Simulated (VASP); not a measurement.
AgF (relaxed from the rock salt structure, space group Fm-3m) is relaxed at rising pressure, each step from the one before. Symmetry mostly holds the structure type, and other phases were not tried. The mesh follows the cell, and a change of mesh leaves a small step in the series.

Given:

Space group Fm-3m (No. 225); a = b = c = 4.880 Å, α = β = γ = 90.00°

```csv
atom,site,symmetry,x,y,z
Ag,4a,m-3m,0.0000,0.0000,0.0000
F,4b,m-3m,0.5000,0.5000,0.5000
```
(The calculation used a cell of 2 atoms; values per cell refer to that cell.)

These are PBEsol GGA, VASP's PBE PAW potentials (set 64) (plane waves; VASP 6.6.1) values and carry that method's errors. Settings: 620 eV cut-off, 13×13×13 Γ-centred mesh, first-order Methfessel-Paxton smearing of 0.10 eV, potentials Ag F.

```
P (GPa)  V (Å³/atom)  H − H(0) (eV/atom)  space group  gap on the mesh (eV)    k-mesh
-------  -----------  ------------------  -----------  --------------------  --------
0              14.53               0.000        Fm-3m                  0.00  13×13×13
5              13.74               0.442        Fm-3m                  0.00  13×13×13
10             13.16               0.862        Fm-3m                  0.00  13×13×13
20             12.31               1.657        Fm-3m                  0.00  14×14×14
30             11.70               2.407        Fm-3m                  0.00  14×14×14
45             11.01               3.469        Fm-3m                  0.00  14×14×14
```

Pressures at which the relaxation failed are left out.

The structure was generated: AgF was put into the rock salt type (Fm-3m), which need not be its known phase.
